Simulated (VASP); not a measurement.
Input:

```
Fe4N
1.0
    3.69096     0.00000     0.00000
    0.00000     3.69096     0.00000
    0.00000     0.00000     3.69096
Fe N
4 1
Direct
  0.00000   0.50000   0.50000
  0.50000   0.00000   0.50000
  0.50000   0.50000   0.00000
  0.00000   0.00000   0.00000
  0.50000   0.50000   0.50000
```

Computed with PBEsol GGA, VASP's PBE PAW potentials (set 64) (plane waves; VASP 6.6.1). Numerical set-up: 520 eV cut-off, 9×9×9 Γ-centred mesh, tetrahedra with Blöchl corrections, potentials Fe N.

The cores are frozen, which limits the accuracy of field gradients. The run has a ferromagnetic start, with 1.5 μB on each face-centre Fe (Fe1–Fe3) and 3.0 μB on the corner Fe (Fe4). Other spin orders were not tried in this run.

### Question
Give the principal components of the electric field gradient (V/Å²) and the asymmetry η at each nucleus.

### Answer

| atom | Vxx | Vyy | Vzz | η |
|---|---|---|---|---|
| Fe1 | 20.1 | 20.1 | -40.3 | 0.00 |
| Fe2 | 20.1 | 20.1 | -40.3 | 0.00 |
| Fe3 | 20.1 | 20.1 | -40.3 | 0.00 |
| Fe4 | 0.0 | 0.0 | 0.0 | - |
| N5 | 0.0 | 0.0 | 0.0 | - |

The structure comes from a computed database's Fe4N entry (Pm-3m); how it stands against other phases isn't given here. It was relaxed first.
